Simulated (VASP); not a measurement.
Consider the following.

```xyz
4
Lattice="1.6062 -2.7820 0.0000 1.6062 2.7820 0.0000 0.0000 0.0000 5.2329" Properties=species:S:1:pos:R:3 pbc="T T T"
Ga     1.6062    -0.9273     2.6172
Ga     1.6062     0.9273     0.0007
N      1.6062    -0.9273     4.5885
N      1.6062     0.9273     1.9721
```

Method: optB88-vdW, VASP's PBE PAW potentials (set 64) (plane waves; VASP). Run with 520 eV cut-off, 9×9×5 Γ-centred mesh, tetrahedra with Blöchl corrections, potentials Ga_d N.

The cores are frozen, which limits the accuracy of field gradients.

Give the principal components of the electric field gradient (V/Å²) and the asymmetry η at each nucleus.

```json
[
 {"atom": "Ga1", "Vxx": "-2.3", "Vyy": "-2.3", "Vzz": "4.6", "η": "0.00"},
 {"atom": "Ga2", "Vxx": "-2.3", "Vyy": "-2.3", "Vzz": "4.6", "η": "0.00"},
 {"atom": "N3", "Vxx": "-0.4", "Vyy": "-0.4", "Vzz": "0.7", "η": "0.00"},
 {"atom": "N4", "Vxx": "-0.4", "Vyy": "-0.4", "Vzz": "0.7", "η": "0.00"}
]
```

The compound is GaN in the wurtzite structure. It was relaxed first.
